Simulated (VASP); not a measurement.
# NiSe$_{2}$ (fluorite), PBEsol single-point calculation: VASP's output and the unnamed code's

POSCAR

```
Ni Se
 1.0000000000000000
     0.0000000000000000    3.0028279742594504    3.0028279742594504
     3.0028279742594504    0.0000000000000000    3.0028279742594504
     3.0028279742594504    3.0028279742594504    0.0000000000000000
 Ni  Se
   1   2
Cartesian
 -0.0000000000000000  0.0000000000000000  0.0000000000000000
  1.5014139871297252  1.5014139871297252  1.5014139871297252
  4.5042419613891758  4.5042419613891758  4.5042419613891758
```

VASP ran with the recommended PBE PAW datasets (22 valence electrons in the cell).

From OUTCAR

```
k-points           NKPTS =     29   k-points in BZ     NKDIM =     29   number of bands    NBANDS=     18

   NELECT =      22.0000    total number of electrons

   dimension x,y,z NGX =    32 NGY =   32 NGZ =   32
   dimension x,y,z NGXF=    64 NGYF=   64 NGZF=   64

  energy-cutoff  :      520.00
  volume of cell :       54.15
      direct lattice vectors                 reciprocal lattice vectors
     0.000000000  3.002827974  3.002827974    -0.166509705  0.166509705  0.166509705
     3.002827974  0.000000000  3.002827974     0.166509705 -0.166509705  0.166509705
     3.002827974  3.002827974  0.000000000     0.166509705  0.166509705 -0.166509705

 k-points in reciprocal lattice and weights: KPOINTS created by Atomic Simulation Env
   0.00000000  0.00000000  0.00000000       0.002
   0.12500000  0.00000000  0.00000000       0.016
   0.25000000  0.00000000  0.00000000       0.016
   0.37500000  0.00000000  0.00000000       0.016
   0.50000000  0.00000000  0.00000000       0.008
   0.12500000  0.12500000  0.00000000       0.012
   0.25000000  0.12500000  0.00000000       0.047
   0.37500000  0.12500000  0.00000000       0.047
   ...

 E-fermi :   6.2913

 k-point     1 :       0.0000    0.0000    0.0000
  band No.  band energies     occupation
      1      -9.8395      2.00000
      2      -4.9952      2.00000
      3       1.0529      2.00000
      4       1.0529      2.00000
      5       1.0529      2.00000
      6       4.1906      2.00000
      7       4.1906      2.00000
      8       5.7906      2.00000
      9       5.7906      2.00000
     10       5.7906      2.00000
     11       6.0592      1.99998
     12       6.0592      1.99998
     13       6.0592      1.99998
     14       9.7049      0.00000
     15       9.7049      0.00000
     16       9.7049      0.00000
     17      10.1104      0.00000
     18      13.3874      0.00000

 k-point     2 :       0.1250    0.0000    0.0000
  band No.  band energies     occupation
      1      -9.6966      2.00000
      2      -5.2726      2.00000
      3       1.1269      2.00000
      4       1.1269      2.00000
      5       1.3207      2.00000
      6       4.0521      2.00000
      7       4.0521      2.00000
      8       4.7416      2.00000
      9       5.3864      2.00000
     10       5.3864      2.00000
     11       6.1006      1.99986
     12       6.1923      1.98596
     13       6.1923      1.98596
     14       9.8686      0.00000
     15      10.1184      0.00000
     16      10.1184      0.00000
     17      11.1278      0.00000
     18      13.9383      0.00000

 k-point     3 :       0.2500    0.0000    0.0000
  band No.  band energies     occupation
      1      -9.2791      2.00000
      2      -5.9687      2.00000
      3       1.3432      2.00000
      4       1.3432      2.00000
      5       1.8866      2.00000
      6       3.5183      2.00000
      7       3.6756      2.00000
      8       3.6756      2.00000
      9       4.8037      2.00000
     10       4.8037      2.00000
     11       5.5717      2.00000
     12       6.2402      1.85594
     13       6.2402      1.85594
     14      10.4121      0.00000
     15      11.2125      0.00000
     16      11.2125      0.00000
     17      13.1400      0.00000
     18      15.3940      0.00000

 k-point     4 :       0.3750    0.0000    0.0000
  band No.  band energies     occupation
      1      -8.6228      2.00000
      2      -6.8589      2.00000
      3       1.6663      2.00000
      4       1.6663      2.00000
      5       2.0948      2.00000
      6       3.0305      2.00000
      7       3.1693      2.00000
      8       3.1693      2.00000
      9       4.4010      2.00000
     10       4.4010      2.00000
     11       5.0763      2.00000
     12       6.2430      1.83625
     13       6.2430      1.83624
     14      11.3673      0.00000
     15      12.7329      0.00000
     16      12.7329      0.00000
     17      14.2663      0.00000
     18      17.0518      0.00000

 k-point     5 :       0.5000    0.0000    0.0000
  band No.  band energies     occupation
      1      -7.8545      2.00000
      2      -7.7148      2.00000
      3       1.8917      2.00000
      4       1.8917      2.00000
      5       1.9465      2.00000
      6       2.8601      2.00000
      7       2.8601      2.00000
      8       3.1186      2.00000
      9       4.2682      2.00000
     10       4.2682      2.00000
     11       4.8845      2.00000
     12       6.2416      1.84618
     13       6.2416      1.84617
     14      12.3449      0.00000
     15      13.4945      0.00000
     16      13.9266      0.00000
     17      13.9266      0.00000
     18      16.1054      0.00000

 ...

  Total       -1.1960277     -1.1960277     -1.1960277     -0.0000000     -0.0000000      0.0000000
  in kB      -35.3859188    -35.3859188    -35.3859188     -0.0000000     -0.0000000      0.0000000
  external PRESSURE =     -35.3859188 kB  Pullay stress =       0.0000000 kB

 POSITION                                       TOTAL-FORCE (eV/Angst)
 -----------------------------------------------------------------------------------
      0.00000      0.00000      0.00000        -0.000000     -0.000000     -0.000000
      1.50141      1.50141      1.50141         0.000000      0.000000      0.000000
      4.50424      4.50424      4.50424        -0.000000     -0.000000     -0.000000
 -----------------------------------------------------------------------------------
    total drift:                                0.000000     -0.000000      0.000000

  FREE ENERGIE OF THE ION-ELECTRON SYSTEM (eV)
  ---------------------------------------------------
  free  energy   TOTEN  =       -13.8225039419 eV

  energy  without entropy=      -13.8183103525  energy(sigma->0) =      -13.82040715
```

Each program uses its own PAW datasets. VASP's cell holds 22 valence electrons and the unnamed code's 50. The unnamed code's stress includes a Pulay correction; VASP's doesn't.

Problem. What does the unnamed code give for the same cell and level of theory?

Solution. gap between bands v and c -1.95 eV (bands overlap: a metal); least direct gap 0.00 eV; pressure -3.7 GPa.

The unnamed code printed

```
SCF 1 converged in 8 iterations: F = -16653.340894 eV  dr2 = 4.96e-9
  greatest PAW one-centre occupation: 1.001 electrons in one spin orbital (limit 2), on the Ni atom at site 0 (counted from 0), in its partial waves of l = 1
NSCF: frozen V_eff on 6 k-points
SCF converged after 8 iterations
Free energy (F): -16653.340894 eV
Harris-Foulkes:  -16653.340894 eV  (|F-HF|=2.58e-9)
Internal energy: -16653.336528 eV  (E = F + TS)
E sigma→0 (E₀):  -16653.338711 eV
Entropy (-TS):   -0.004366 eV (-1.455 meV/atom)
Fermi energy:    12.299848 eV
--- Per-component energies (eV) ---
  E_band       = -1061.979728
  E_kinetic    = 517.521148
  E_local      = -8635.576847  (includes V_loc(G=0)·N_el)
  E_nonlocal   = -538.184769
  E_hartree    = 3999.921608
  E_xc         = -289.504645
  E_vxc        = -303.320301  (∫ρ·V_xc dr)
  E_paw        = -5338.227833  (= ΣΔE_a)
  E_vpaw       = -102.265516  (= ΣTr[D̂ρ^β])
  E_aug_tail   = -0.000739  (compensation charges beyond the density's cutoff)
  E_ewald      = -6371.498642
  E_core_change = 2.214190  (= ΣΔE_core)
  E_smearing   = -0.004366  (= −TS)
  E_closure    = -0.000000  (closes the sum)
  Σ components = -16653.340894   (vs F -16653.340894, Δ=0.00e0)
--- Forces (eV/Å), atoms counted from 1 ---
  atom   1  Ni     0.00000000    -0.00000000     0.00000000
  atom   2  Se    -0.00000000     0.00000000    -0.00000000
  atom   3  Se    -0.00000000     0.00000000     0.00000000
  max |Σ_I F_I| component: 2.08e-17 eV/Å
--- Stress (GPa, compression-positive) ---
       -3.699219       0.000000       0.000000
        0.000000      -3.699219      -0.000000
       -0.000000       0.000000      -3.699219
  P = ⅓ Tr σ = -3.6992 GPa (-36.992 kbar)
--- Band table (eV; the first three rows and the last of 29) ---
  k-point 0: bands = ["-90.7885", "-51.3513", "-51.3513", "-51.3513", "-36.5471", "-36.5471", "-36.5414", "-36.5414", "-36.5414", "-36.5355", "-36.5355", "-36.5355", "-36.5282", "-36.5282", "-3.8478", "0.9935", "7.0452", "7.0452", "7.0452", "10.1937", "10.1937", "11.7798", "11.7798", "11.7798", "12.0713", "12.0713", "12.0713", "15.7012", "15.7012"]
  k-point 1: bands = ["-90.7884", "-51.3514", "-51.3513", "-51.3513", "-36.5464", "-36.5464", "-36.5412", "-36.5412", "-36.5412", "-36.5357", "-36.5357", "-36.5357", "-36.5290", "-36.5290", "-3.7048", "0.7164", "7.1194", "7.1194", "7.3131", "10.0531", "10.0531", "10.7330", "11.3828", "11.3828", "12.1055", "12.1997", "12.1997", "15.8584", "16.1160"]
  k-point 2: bands = ["-90.7885", "-51.3514", "-51.3514", "-51.3514", "-36.5444", "-36.5444", "-36.5406", "-36.5405", "-36.5405", "-36.5363", "-36.5363", "-36.5363", "-36.5310", "-36.5310", "-3.2873", "0.0210", "7.3359", "7.3359", "7.8781", "9.5066", "9.6720", "9.6720", "10.8042", "10.8042", "11.5760", "12.2492", "12.2492", "16.3982", "17.2128"]
  k-point 28: bands = ["-90.7884", "-51.3515", "-51.3515", "-51.3514", "-36.5429", "-36.5429", "-36.5403", "-36.5400", "-36.5383", "-36.5383", "-36.5368", "-36.5367", "-36.5325", "-36.5325", "-1.5004", "-1.5004", "5.0086", "5.5634", "8.5525", "8.5525", "9.6873", "10.3556", "10.5771", "11.3179", "11.3179", "13.6857", "14.5338", "16.1015", "17.1017"]
```

Time and hardware: the PBEsol single point behind this (3 atoms in its input) took 34 s of wall time on one MPI rank of Intel Xeon Platinum 8488C. Launch command: `mpirun -np 1 vasp_std`. The host was shared, so the time is rough.
